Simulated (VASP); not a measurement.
# Rb3ScBr6 (Fm-3m) in VASP: single point with r2SCAN

Aim: the single point of Rb3ScBr6 with r2SCAN.

Program: VASP 6.6.1. These are calculated values, not measurements. Logs are shortened: lines on timing, memory, paths and dates and some standing lists are left out, and cuts for length are marked.

**1. The cell of the first run**

It takes space group Fm-3m (No. 225, cubic). Conventional cell: a = 11.103 Å, b = 11.103 Å, c = 11.103 Å, α = 90.00°, β = 90.00°, γ = 90.00°. Rb (site symmetry -43m) has 12 Br at 3.93 Å and 4 Rb at 4.81 Å and 4 Sc at 4.81 Å within 5.2 Å. Within 3.9 Å of Rb (site symmetry m-3m) lie 6 Br at 3.00 Å. Br (site symmetry 4mm) has 1 Sc at 2.55 Å and 1 Rb at 3.00 Å within 3.4 Å. Within 3.4 Å of Sc (site symmetry m-3m) lie 6 Br at 2.55 Å.

**2. Single point, r2SCAN**

Input file POSCAR:

```
Rb3ScBr6
1.0
    0.0000000000      5.5513500000      5.5513500000
    5.5513500000      0.0000000000      5.5513500000
    5.5513500000      5.5513500000      0.0000000000
Rb Br Sc
3 6 1
Direct
    0.2500000000      0.2500000000      0.2500000000
    0.7500000000      0.7500000000      0.7500000000
    0.5000000000      0.5000000000      0.5000000000
    0.2299000000      0.7701000000      0.7701000000
    0.7701000000      0.2299000000      0.7701000000
    0.7701000000      0.2299000000      0.2299000000
    0.2299000000      0.7701000000      0.2299000000
    0.7701000000      0.7701000000      0.2299000000
    0.2299000000      0.2299000000      0.7701000000
    0.0000000000      0.0000000000      0.0000000000
```

Input file INCAR.step1:

```
SYSTEM = Rb3ScBr6
PREC = Accurate
ENCUT = 520
ISMEAR = 1
SIGMA = 0.0684
LREAL = .False.
LASPH = .True.
NELM = 60
NBANDS = 51
GGA = PE
ALGO = Normal
EDIFF = 1E-4
LWAVE = .True.
LCHARG = .False.
```

Input file INCAR.step2:

```
SYSTEM = Rb3ScBr6
PREC = Accurate
ENCUT = 520
EDIFF = 1E-7
ISMEAR = 1
SIGMA = 0.0684
LREAL = .False.
LASPH = .True.
NELM = 60
ALGO = Normal
ISIF = 2
LWAVE = .False.
LCHARG = .False.
METAGGA = R2SCAN
LMIXTAU = .True.
NBANDS = 51
ISTART = 1
```

Input file KPOINTS:

```
regular mesh
0
Gamma
  4 4 4
  0 0 0
```

Potentials or basis: VASP PAW PBE potentials, release 64 (Rb_sv, Br, Sc_sv).

The run is started by

```
> cat potpaw_PBE.64/Rb_sv/POTCAR potpaw_PBE.64/Br/POTCAR potpaw_PBE.64/Sc_sv/POTCAR > POTCAR
> cp INCAR.step1 INCAR
> mpirun -np 1 vasp_std > vasp.out
> cp INCAR.step2 INCAR
> mpirun -np 1 vasp_std > vasp.out
```

OUTCAR:

```text
SYSTEM = Rb3ScBr6
   PREC = Accurate
   ENCUT = 520
   EDIFF = 1E-7
   ISMEAR = 1
   LREAL = .False.
   LASPH = .True.
   NELM = 60
   ISIF = 2
   METAGGA = R2SCAN
   ISTART = 1

 ion  position               nearest neighbor table
   1  0.250  0.250  0.250-   5 3.93   6 3.93   8 3.93   4 3.93   7 3.93   8 3.93   4 3.93   5 3.93
                             9 3.93   6 3.93   7 3.93   9 3.93   3 4.81   3 4.81   3 4.81   3 4.81
   2  0.750  0.750  0.750-   4 3.93   5 3.93   8 3.93   6 3.93   7 3.93   8 3.93   5 3.93   6 3.93
                             9 3.93   4 3.93   7 3.93   9 3.93   3 4.81   3 4.81   3 4.81   3 4.81
   3  0.500  0.500  0.500-   4 3.00   5 3.00   6 3.00   7 3.00   8 3.00   9 3.00   1 4.81   2 4.81
                             1 4.81   1 4.81   1 4.81   2 4.81   2 4.81   2 4.81
   4  0.230  0.770  0.770-  10 2.55   3 3.00   2 3.93   2 3.93   1 3.93   1 3.93
   5  0.770  0.230  0.770-  10 2.55   3 3.00   2 3.93   2 3.93   1 3.93   1 3.93
   6  0.770  0.230  0.230-  10 2.55   3 3.00   1 3.93   2 3.93   2 3.93   1 3.93
   7  0.230  0.770  0.230-  10 2.55   3 3.00   1 3.93   2 3.93   2 3.93   1 3.93
   8  0.770  0.770  0.230-  10 2.55   3 3.00   2 3.93   2 3.93   1 3.93   1 3.93
   9  0.230  0.230  0.770-  10 2.55   3 3.00   1 3.93   2 3.93   2 3.93   1 3.93
  10  0.000  0.000  0.000-   4 2.55   5 2.55   6 2.55   7 2.55   8 2.55   9 2.55

  LATTYP: Found a face centered cubic cell.
 ALAT       =    11.1027000000

  Lattice vectors:

 A1 = (   0.0000000000,   5.5513500000,   5.5513500000)
 A2 = (   5.5513500000,   0.0000000000,   5.5513500000)
 A3 = (   5.5513500000,   5.5513500000,   0.0000000000)

Analysis of symmetry for initial positions (statically):
=====================================================================
 Subroutine PRICEL returns:
 Original cell was already a primitive cell.

 Routine SETGRP: Setting up the symmetry group for a
 face centered cubic supercell.

 Subroutine GETGRP returns: Found 48 space group operations
 (whereof 48 operations were pure point group operations)
 out of a pool of 48 trial point group operations.

The static configuration has the point symmetry O_h .

Analysis of symmetry for dynamics (positions and initial velocities):
=====================================================================
 Subroutine PRICEL returns:
 Original cell was already a primitive cell.

 Routine SETGRP: Setting up the symmetry group for a
 face centered cubic supercell.

 Subroutine GETGRP returns: Found 48 space group operations
 (whereof 48 operations were pure point group operations)
 out of a pool of 48 trial point group operations.

The dynamic configuration has the point symmetry O_h .

 Subroutine INISYM returns: Found 48 space group operations
 (whereof 48 operations are pure point group operations),
 and found     1 'primitive' translations

----------------------------------------------------------------------------------------

                                     Primitive cell

  volume of cell :     342.1573

  direct lattice vectors                    reciprocal lattice vectors
     0.000000000  5.551350000  5.551350000    -0.090068182  0.090068182  0.090068182
     5.551350000  0.000000000  5.551350000     0.090068182 -0.090068182  0.090068182
     5.551350000  5.551350000  0.000000000     0.090068182  0.090068182 -0.090068182

  length of vectors
     7.850794459  7.850794459  7.850794459     0.156002667  0.156002667  0.156002667

  position of ions in fractional coordinates (direct lattice)
     0.250000000  0.250000000  0.250000000
     0.750000000  0.750000000  0.750000000
     0.500000000  0.500000000  0.500000000
     0.229900000  0.770100000  0.770100000
     0.770100000  0.229900000  0.770100000
     0.770100000  0.229900000  0.229900000
     0.229900000  0.770100000  0.229900000
     0.770100000  0.770100000  0.229900000
     0.229900000  0.229900000  0.770100000
     0.000000000  0.000000000  0.000000000

  ion indices of the primitive-cell ions
   primitive index   ion index
                 1           1
                 2           2
                 3           3
                 4           4
                 5           5
                 6           6
                 7           7
                 8           8
                 9           9
                10          10

----------------------------------------------------------------------------------------

 KPOINTS: regular mesh

Automatic generation of k-mesh.
 Grid dimensions read from file:
 generate k-points for:    4    4    4

 Generating k-lattice:

  Cartesian coordinates                     Fractional coordinates (reciprocal lattice)
    -0.022517045  0.022517045  0.022517045     0.250000000  0.000000000  0.000000000
     0.022517045 -0.022517045  0.022517045     0.000000000  0.250000000  0.000000000
     0.022517045  0.022517045 -0.022517045     0.000000000  0.000000000  0.250000000

  Length of vectors
     0.039000667  0.039000667  0.039000667

  Shift w.r.t. Gamma in fractional coordinates (k-lattice)
     0.000000000  0.000000000  0.000000000

 Subroutine IBZKPT returns following result:
 ===========================================

 Found      8 irreducible k-points:

 Following reciprocal coordinates:
            Coordinates               Weight
  0.000000  0.000000  0.000000      1.000000
  0.250000  0.000000  0.000000      8.000000
  0.500000  0.000000  0.000000      4.000000
  0.250000  0.250000  0.000000      6.000000
  0.500000  0.250000  0.000000     24.000000
 -0.250000  0.250000  0.000000     12.000000
  0.500000  0.500000  0.000000      3.000000
 -0.250000  0.500000  0.250000      6.000000
   k-points           NKPTS =      8   k-points in BZ     NKDIM =      8   number of bands    NBANDS=     51
   number of dos      NEDOS =    301   number of ions     NIONS =     10
   total plane-waves  NPLWV = 216000
   dimension x,y,z NGX =    60 NGY =   60 NGZ =   60
   dimension x,y,z NGXF=   120 NGYF=  120 NGZF=  120
   ions per type =               3   6   1
   NGX,Y,Z   is equivalent  to a cutoff of  12.71, 12.71, 12.71 a.u.
   NGXF,Y,Z  is equivalent  to a cutoff of  25.41, 25.41, 25.41 a.u.
 SYSTEM =  Rb3ScBr6
   PREC   = accura    normal or accurate (medium, high low for compatibility)
   ISTART =      1    job   : 0-new  1-cont  2-samecut
   ICHARG =      0    charge: 1-file 2-atom 10-const
   ISPIN  =      1    spin polarized calculation?
   LNONCOLLINEAR =      F non collinear calculations
   LSORBIT =      F    spin-orbit coupling
   LASPH  =      T    aspherical Exc in radial PAW
   ENCUT  =  520.0 eV  38.22 Ry    6.18 a.u.  14.60 14.60 14.60*2*pi/ulx,y,z
   NELM   =     60;   NELMIN=  2; NELMDL=  0     # of ELM steps
   EDIFF  = 0.1E-06   stopping-criterion for ELM
   LREAL  =      F    real-space projection
   EDIFFG = 0.1E-05   stopping-criterion for IOM
   NSW    =      0    number of steps for IOM
   IBRION =     -1    ionic relax: 0-MD 1-quasi-New 2-CG
   NFREE  =      0    steps in history (QN), initial steepest desc. (CG)
   ISIF   =      2    stress and relaxation
   ISYM   =      2    0-nonsym 1-usesym 2-fastsym
   POTIM  = 0.5000    time-step for ionic-motion
   TEBEG  =    0.0;   TEEND  =   0.0 temperature during run
   PSTRESS=    0.0 pullay stress
   NELECT =      80.0000    total number of electrons
   NUPDOWN=      -1.0000    fix difference up-down
   EMIN   =  10.00;   EMAX   =-10.00  energy-range for DOS
   EFERMI =   0.00;   METHOD = LEGACY
   ISMEAR =     1;   SIGMA  =   0.07  broadening in eV -4-tet -1-fermi 0-gaus
   EFERMI_NEDOS =   21; number of points for ismear=-14 and -15
   IALGO  =     38    algorithm
   IMIX   =      4    mixing-type and parameters
     AMIX     =   0.40;   BMIX     =  1.00
     AMIX_MAG =   1.60;   BMIX_MAG =  1.00
  volume/ion in A,a.u.               =      34.22       230.90
  Fermi-wavevector in a.u.,A,eV,Ry     =   1.008547  1.905878 13.839403  1.017167
  Thomas-Fermi vector in A             =   2.141421
   LORBIT       =      0    0 simple, 1 ext, 2 COOP (PROOUT), +10 PAW based schemes
   METAGGA = R2SCAN    functional components
   LHFCALC =     F    Hartree Fock is set to
   AEXX    =    0.0000 exact exchange contribution
   IVDW    =     0    specifies the selected vdW correction
   LEPSILON=     F    determine dielectric tensor
   LRPA    =     F    only Hartree local field effects (RPA)
 non-spin polarized calculation
 Methfessel and Paxton  Order N= 1 SIGMA  =   0.07
  energy-cutoff  :      520.00
  volume of cell :      342.16
 maximum number of plane-waves:      9272
 NGX is ok and might be reduce to    60
   NGX = 29   NGY = 29   NGZ = 29

 number of electron      80.0000005 magnetization

 Free energy of the ion-electron system (eV)
  ---------------------------------------------------
  ext. energy  EPLUGINS =         0.00000000
  ---------------------------------------------------
  free energy    TOTEN  =      -151.76430181 eV

  energy without entropy =     -151.76534570  energy(sigma->0) =     -151.76464977

 E-fermi :  -0.8161     XC(G=0):  -8.2272

 val. band max:       -0.8646626051   @ k =   0.0000   0.0000   0.0000
 cond. band min:       3.0814479776   @ k =   0.5000   0.5000   0.0000
 fundamental gap:      3.9461105827
 Fermi energy:        -0.8161029206

 k-point     1 :       0.0000    0.0000    0.0000
  band No.  band energies     occupation
      1     -51.0532      2.00000
      2     -28.7400      2.00000
      3     -28.7400      2.00000
      4     -28.7400      2.00000
      5     -27.0072      2.00000
      6     -27.0061      2.00000
[... 43 lines left out ...]
     50       6.4215      0.00000
     51       6.4215      0.00000
[... 376 lines left out ...]
     50       7.2073      0.00000
     51       7.2076      0.00000

------------------------ aborting loop because EDIFF is reached ----------------------------------------

  FORCE on cell =-STRESS in cart. coord.  units (eV):
  Direction    XX          YY          ZZ          XY          YZ          ZX
  --------------------------------------------------------------------------------------
  -------------------------------------------------------------------------------------
  Total        8.2201198      8.2201198      8.2201198     -0.0000000      0.0000000     -0.0000000
  in kB       38.4913289     38.4913289     38.4913289     -0.0000000      0.0000000     -0.0000000
  external PRESSURE =      38.4913289 kB  Pullay stress =       0.0000000 kB

 VOLUME and BASIS-vectors are now :
 -----------------------------------------------------------------------------
  energy-cutoff  :      520.00
  volume of cell :      342.16
      direct lattice vectors                 reciprocal lattice vectors
     0.000000000  5.551350000  5.551350000    -0.090068182  0.090068182  0.090068182
     5.551350000  0.000000000  5.551350000     0.090068182 -0.090068182  0.090068182
     5.551350000  5.551350000  0.000000000     0.090068182  0.090068182 -0.090068182

 POSITION                                       TOTAL-FORCE (eV/Angst)
 -----------------------------------------------------------------------------------
      2.77568      2.77568      2.77568         0.000000      0.000000      0.000000
      8.32703      8.32703      8.32703         0.000000      0.000000      0.000000
      5.55135      5.55135      5.55135         0.000000      0.000000      0.000000
      8.55019      5.55135      5.55135        -0.264309      0.000000      0.000000
      5.55135      8.55019      5.55135         0.000000     -0.264309      0.000000
      2.55251      5.55135      5.55135         0.264309      0.000000      0.000000
      5.55135      2.55251      5.55135         0.000000      0.264309      0.000000
      5.55135      5.55135      8.55019         0.000000      0.000000     -0.264309
      5.55135      5.55135      2.55251         0.000000      0.000000      0.264309
      0.00000      0.00000      0.00000         0.000000      0.000000      0.000000
 -----------------------------------------------------------------------------------
    total drift:                               -0.000000     -0.000000     -0.000000

  FREE ENERGIE OF THE ION-ELECTRON SYSTEM (eV)
  ---------------------------------------------------
  free  energy   TOTEN  =      -151.7643018116 eV

  energy  without entropy=     -151.7653456998  energy(sigma->0) =     -151.76464977
```

Wall time 6.9 min (1 thread of Intel Xeon Platinum 8559C (Emerald Rapids), shared host); peak memory 0.58 GiB.

Results:

- Free energy: -151.7643 eV
- Pressure: 3.8 GPa
- Largest force: 0.264 eV/Å
- Band gap on the k mesh: 3.95 eV (least direct gap 3.96 eV)

Forces in eV/Å, atoms in the order of the input:
```
Rb   0.000  0.000  0.000
Rb   0.000  0.000  0.000
Rb   0.000  0.000  0.000
Br  -0.264  0.000  0.000
Br   0.000 -0.264  0.000
Br   0.264  0.000  0.000
Br   0.000  0.264  0.000
Br   0.000  0.000 -0.264
Br   0.000  0.000  0.264
Sc   0.000  0.000  0.000
```

Caveat: the cell stands under pressure; the PAW data sets were made with another functional, which shifts forces and pressure a little.
